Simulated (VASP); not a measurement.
Level of theory: r2SCAN+rVV10, VASP's PBE PAW potentials (set 64) (plane waves; VASP).

VASP input:

### INCAR
```
SYSTEM = As
PREC = Accurate
ENCUT = 520
EDIFF = 1E-6
NELM = 100
ALGO = Normal
LREAL = .FALSE.
LASPH = .TRUE.
ISMEAR = 1
SIGMA = 0.1
METAGGA = R2SCAN
LUSE_VDW = .TRUE.
BPARAM = 11.95
CPARAM = 0.0093
LMIXTAU = .TRUE.
LMAXMIX = 4
LWAVE = .FALSE.
LCHARG = .FALSE.
IBRION = 2
ISIF = 3
NSW = 60
EDIFFG = -0.01
```

### POSCAR
```
As
1
    3.6803640000    -1.8800000000     0.0000000000
    3.6803640000     1.8800000000     0.0000000000
    2.7200240000     0.0000000000     3.1114220000
As
2
Direct
  0.2270000000   0.2270000000   0.2270000000
  0.7730000000   0.7730000000   0.7730000000
```

**KPOINTS**
```
kpoints
0
gamma
  11 11 11
```

POTCAR, in this order: As (PBE.64 set). Program: vasp_std.

What VASP printed:

**OSZICAR**
```
       N       E                     dE             d eps       ncg     rms          rms(c)
DAV:   1     0.117269912739E+02    0.11727E+02   -0.45279E+03  2628   0.959E+02
DAV:   2    -0.295111057076E+02   -0.41238E+02   -0.39960E+02  3979   0.130E+02
DAV:   3    -0.308105382780E+02   -0.12994E+01   -0.12969E+01  3041   0.278E+01
DAV:   4    -0.308172260734E+02   -0.66878E-02   -0.66863E-02  3320   0.208E+00
DAV:   5    -0.308172408038E+02   -0.14730E-04   -0.14730E-04  2968   0.910E-02    0.363E+00
DAV:   6    -0.291359205574E+02    0.16813E+01   -0.26991E-01  2649   0.472E+00    0.238E+00
DAV:   7    -0.291920679729E+02   -0.56147E-01   -0.92007E-02  2649   0.393E+00    0.500E-01
DAV:   8    -0.291771119661E+02    0.14956E-01   -0.11913E-01  2640   0.358E+00    0.124E-01
DAV:   9    -0.291902412394E+02   -0.13129E-01   -0.85809E-03  2677   0.921E-01    0.869E-02
DAV:  10    -0.291909229490E+02   -0.68171E-03   -0.61102E-04  2759   0.237E-01    0.397E-02
DAV:  11    -0.291928616059E+02   -0.19387E-02   -0.20093E-03  2717   0.439E-01    0.148E-02
DAV:  12    -0.291929878071E+02   -0.12620E-03   -0.90919E-05  2853   0.958E-02    0.866E-03
DAV:  13    -0.291930152481E+02   -0.27441E-04   -0.23044E-05  2753   0.436E-02    0.164E-03
DAV:  14    -0.291930167967E+02   -0.15486E-05   -0.32886E-06  2648   0.228E-02    0.291E-03
DAV:  15    -0.291930169435E+02   -0.14681E-06   -0.95843E-07  1456   0.115E-02
   1 F= -.29193017E+02 E0= -.29192962E+02  d E =-.291930E+02
       N       E                     dE             d eps       ncg     rms          rms(c)
DAV:   1    -0.291948202135E+02   -0.18034E-02   -0.10120E-01  2729   0.199E+00    0.298E-01
DAV:   2    -0.291939067205E+02    0.91349E-03   -0.30193E-03  2712   0.459E-01    0.166E-01
DAV:   3    -0.291933347361E+02    0.57198E-03   -0.15520E-03  2664   0.325E-01    0.482E-02
DAV:   4    -0.291934605137E+02   -0.12578E-03   -0.57809E-05  2815   0.700E-02    0.414E-02
DAV:   5    -0.291934358625E+02    0.24651E-04   -0.28724E-05  2668   0.630E-02    0.410E-03
DAV:   6    -0.291934564708E+02   -0.20608E-04   -0.33539E-05  2636   0.673E-02    0.291E-03
DAV:   7    -0.291934616304E+02   -0.51596E-05   -0.18548E-06  2487   0.159E-02    0.285E-03
DAV:   8    -0.291934618520E+02   -0.22158E-06   -0.24701E-07  1324   0.479E-03
   2 F= -.29193462E+02 E0= -.29193434E+02  d E =-.444908E-03
       N       E                     dE             d eps       ncg     rms          rms(c)
DAV:   1    -0.291942606646E+02   -0.79903E-03   -0.19070E-02  2729   0.870E-01    0.129E-01
DAV:   2    -0.291940922656E+02    0.16840E-03   -0.54352E-04  2707   0.198E-01    0.721E-02
DAV:   3    -0.291939906780E+02    0.10159E-03   -0.29098E-04  2663   0.140E-01    0.219E-02
DAV:   4    -0.291940155836E+02   -0.24906E-04   -0.10022E-05  2825   0.298E-02    0.187E-02
DAV:   5    -0.291940167612E+02   -0.11777E-05   -0.53270E-06  2666   0.267E-02    0.191E-03
DAV:   6    -0.291940204849E+02   -0.37236E-05   -0.60775E-06  2637   0.281E-02    0.121E-03
DAV:   7    -0.291940212530E+02   -0.76810E-06   -0.31338E-07  1322   0.645E-03
   3 F= -.29194021E+02 E0= -.29193982E+02  d E =-.100431E-02
       N       E                     dE             d eps       ncg     rms          rms(c)
DAV:   1    -0.291940217439E+02   -0.12590E-05   -0.12894E-05  2744   0.229E-02    0.322E-03
DAV:   2    -0.291940215962E+02    0.14769E-06   -0.25489E-07  1317   0.433E-03
   4 F= -.29194022E+02 E0= -.29193983E+02  d E =-.100465E-02
       N       E                     dE             d eps       ncg     rms          rms(c)
DAV:   1    -0.291941290054E+02   -0.10726E-03   -0.45683E-03  2700   0.430E-01    0.253E-02
DAV:   2    -0.291941431978E+02   -0.14192E-04   -0.15976E-04  2963   0.999E-02    0.161E-02
DAV:   3    -0.291941374265E+02    0.57713E-05   -0.11947E-05  3043   0.240E-02    0.411E-03
DAV:   4    -0.291941369743E+02    0.45219E-06   -0.17519E-06  2461   0.140E-02
   5 F= -.29194137E+02 E0= -.29194102E+02  d E =-.115378E-03
       N       E                     dE             d eps       ncg     rms          rms(c)
DAV:   1    -0.291941530062E+02   -0.15580E-04   -0.18150E-03  2699   0.272E-01    0.157E-02
DAV:   2    -0.291941586480E+02   -0.56418E-05   -0.59540E-05  2957   0.598E-02    0.987E-03
DAV:   3    -0.291941553613E+02    0.32867E-05   -0.74351E-06  2958   0.218E-02    0.257E-03
DAV:   4    -0.291941556739E+02   -0.31262E-06   -0.29946E-06  2643   0.215E-02
   6 F= -.29194156E+02 E0= -.29194124E+02  d E =-.134078E-03
       N       E                     dE             d eps       ncg     rms          rms(c)
DAV:   1    -0.291942001048E+02   -0.44743E-04   -0.19451E-03  2651   0.262E-01    0.190E-02
DAV:   2    -0.291941951872E+02    0.49175E-05   -0.63590E-05  2715   0.611E-02    0.105E-02
DAV:   3    -0.291941930923E+02    0.20950E-05   -0.19098E-05  3116   0.314E-02    0.291E-03
DAV:   4    -0.291941934638E+02   -0.37152E-06   -0.26820E-06  2642   0.172E-02
   7 F= -.29194193E+02 E0= -.29194157E+02  d E =-.377899E-04
       N       E                     dE             d eps       ncg     rms          rms(c)
DAV:   1    -0.291943322468E+02   -0.13915E-03   -0.17754E-02  2652   0.787E-01    0.574E-02
DAV:   2    -0.291942768230E+02    0.55424E-04   -0.59350E-04  2699   0.188E-01    0.324E-02
DAV:   3    -0.291942635092E+02    0.13314E-04   -0.17837E-04  3111   0.973E-02    0.896E-03
DAV:   4    -0.291942672798E+02   -0.37706E-05   -0.19451E-05  2702   0.425E-02    0.679E-03
DAV:   5    -0.291942571333E+02    0.10146E-04   -0.11161E-05  2646   0.413E-02    0.407E-03
DAV:   6    -0.291942683663E+02   -0.11233E-04   -0.94205E-06  2639   0.352E-02    0.930E-04
DAV:   7    -0.291942692222E+02   -0.85593E-06   -0.61059E-07  1317   0.834E-03
   8 F= -.29194269E+02 E0= -.29194223E+02  d E =-.113548E-03
```

**OUTCAR**
```
------------------------ aborting loop because EDIFF is reached ----------------------------------------
  FORCE on cell =-STRESS in cart. coord.  units (eV):
  Direction    XX          YY          ZZ          XY          YZ          ZX
  --------------------------------------------------------------------------------------
  Total        0.0167751     -0.0011693      0.0005402      0.0000000      0.0000000      0.0055385
  in kB        0.6159984     -0.0429379      0.0198355      0.0000000      0.0000000      0.2033806
  external PRESSURE =       0.1976320 kB  Pullay stress =       0.0000000 kB
  volume of cell :       43.63
      direct lattice vectors                 reciprocal lattice vectors
     3.704477117 -1.886039197  0.003793472     0.135093149 -0.265105837 -0.118487180
     3.704477117  1.886039197  0.003793472     0.135093149  0.265105837 -0.118487180
     2.741052178 -0.000000000  3.125210413    -0.000327960  0.000000000  0.320266102
 POSITION                                       TOTAL-FORCE (eV/Angst)
 -----------------------------------------------------------------------------------
      2.30015     -0.00000      0.70994         0.002027     -0.000000      0.000626
      7.84986     -0.00000      2.42286        -0.002027      0.000000     -0.000626
 -----------------------------------------------------------------------------------
    total drift:                               -0.000000     -0.000000     -0.000000
  FREE ENERGIE OF THE ION-ELECTRON SYSTEM (eV)
  ---------------------------------------------------
  free  energy   TOTEN  =       -29.1942692222 eV

  energy  without entropy=      -29.1941320262  energy(sigma->0) =      -29.19422349

 reached required accuracy - stopping structural energy minimisation
```
(Selected blocks of OUTCAR.)

CONTCAR:
```
As
   1.00000000000000
     3.7044771174387918   -1.8860391970298929    0.0037934721814247
     3.7044771174387918    1.8860391970298929    0.0037934721814247
     2.7410521784448170   -0.0000000000000000    3.1252104132433169
  As
     2
Direct
     0.2266154217955375    0.2266154217955375    0.2266154217953883
     0.7733845782044626    0.7733845782044626    0.7733845782046118
```

OUTCAR:
```
 val. band max:        5.3427453403   @ k =   0.4545   0.3636   0.3636

 cond. band min:       5.3607476350   @ k =   0.4545   0.0909   0.0909


 Fermi energy:         5.3529037667

 k-point     1 :       0.0000    0.0000    0.0000
  band No.  band energies     occupation
      1     -10.4522      2.00000
      2      -0.8135      2.00000
      3       2.4984      2.00000
      4       3.0186      2.00000
      5       3.0186      2.00000
      6       6.9622     -0.00000
      7       8.1863      0.00000
      8       8.1863      0.00000
      9      12.4888      0.00000

 k-point     2 :       0.0909    0.0000   -0.0000
  band No.  band energies     occupation
      1     -10.3372      2.00000
      2      -1.2239      2.00000
      3       2.5427      2.00000
      4       2.9311      2.00000
      5       2.9682      2.00000
      6       7.1882     -0.00000
      7       7.9755      0.00000
      8       8.1031      0.00000
      9      11.7608      0.00000

 k-point     3 :       0.1818    0.0000    0.0000
  band No.  band energies     occupation
      1      -9.9944      2.00000
      2      -2.2539      2.00000
      3       2.3571      2.00000
      4       2.7182      2.00000
      5       3.2572      2.00000
      6       7.0004     -0.00000
      7       7.7181      0.00000
      8       7.7907      0.00000
      9      11.3184      0.00000

 k-point     4 :       0.2727   -0.0000   -0.0000
  band No.  band energies     occupation
      1      -9.4324      2.00000
      2      -3.5694      2.00000
      3       2.1940      2.00000
      4       2.4771      2.00000
      5       3.7068      2.00000
      6       6.3279     -0.00000
      7       7.0808     -0.00000
      8       7.3246     -0.00000
      9      11.9072      0.00000

 k-point     5 :       0.3636    0.0000   -0.0000
  band No.  band energies     occupation
      1      -8.6751      2.00000
      2      -4.9234      2.00000
      3       2.1601      2.00000
...
```

The crystal is elemental arsenic in the A7 structure. It comes out metallic: the "val. band max" and "cond. band min" that VASP prints are only the mesh levels just below and above the Fermi energy, not the edges of a gap. This run relaxes it. Symmetry was kept, so distortions that lower it aren't found.
